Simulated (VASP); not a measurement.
A VASP calculation is set up with these files.

File KPOINTS:
```
Regular mesh
0
Gamma
 7 7 7
```

INCAR:
```
SYSTEM = MgTe
PREC = Accurate
ENCUT = 520
EDIFF = 1E-7
NELM = 100
ALGO = Normal
LREAL = .FALSE.
LASPH = .TRUE.
ISMEAR = 0
SIGMA = 0.05
GGA = ML
ZAB_VDW = -1.8867
LUSE_VDW = .TRUE.
AGGAC = 0.0
LMAXMIX = 4
LWAVE = .FALSE.
LCHARG = .FALSE.
ISIF = 2
```

### POSCAR
```
MgTe
1
    0.0000000000     3.2614356958     3.2614356958
    3.2614356958     0.0000000000     3.2614356958
    3.2614356958     3.2614356958     0.0000000000
Mg Te
1 1
Direct
  0.0000000000   0.0000000000   0.0000000000
  0.2500000000   0.2500000000   0.2500000000
```

POTCAR, in this order: Mg Te (PBE.64 set). Program: vasp_std.

Write an equivalent input for Quantum ESPRESSO's pw.x.

One equivalent input (not run):
```
&CONTROL
  calculation = 'scf'
  pseudo_dir = './pseudo'
  outdir = './out'
  tprnfor = .true.
  tstress = .true.
/
&SYSTEM
  ibrav = 0
  nat = 2
  ntyp = 2
  ecutwfc = 84
  occupations = 'smearing'
  smearing = 'gaussian'
  degauss = 0.003675
  input_dft = 'vdw-df2'
/
&ELECTRONS
  conv_thr = 7.3e-09
  electron_maxstep = 100
/
ATOMIC_SPECIES
  Mg 24.305 Mg.upf
  Te 127.600 Te.upf
CELL_PARAMETERS angstrom
     0.0000000    3.2614357    3.2614357
     3.2614357    0.0000000    3.2614357
     3.2614357    3.2614357    0.0000000
ATOMIC_POSITIONS crystal
  Mg   0.0000000  0.0000000  0.0000000
  Te   0.2500000  0.2500000  0.2500000
K_POINTS automatic
  7 7 7 0 0 0
```
Limits of the translation: the potentials are each code's own (VASP's PAW set, PseudoDojo norm-conserving files in pw.x), so ENCUT and ecutwfc are chosen apart and not converted; conv_thr bounds pw.x's estimated SCF error, while EDIFF bounds the energy change between steps.

The compound is MgTe in the zinc blende structure, whereas wurtzite is the usual form. This cell is one point of a volume scan, at 0.97 of the reference volume.
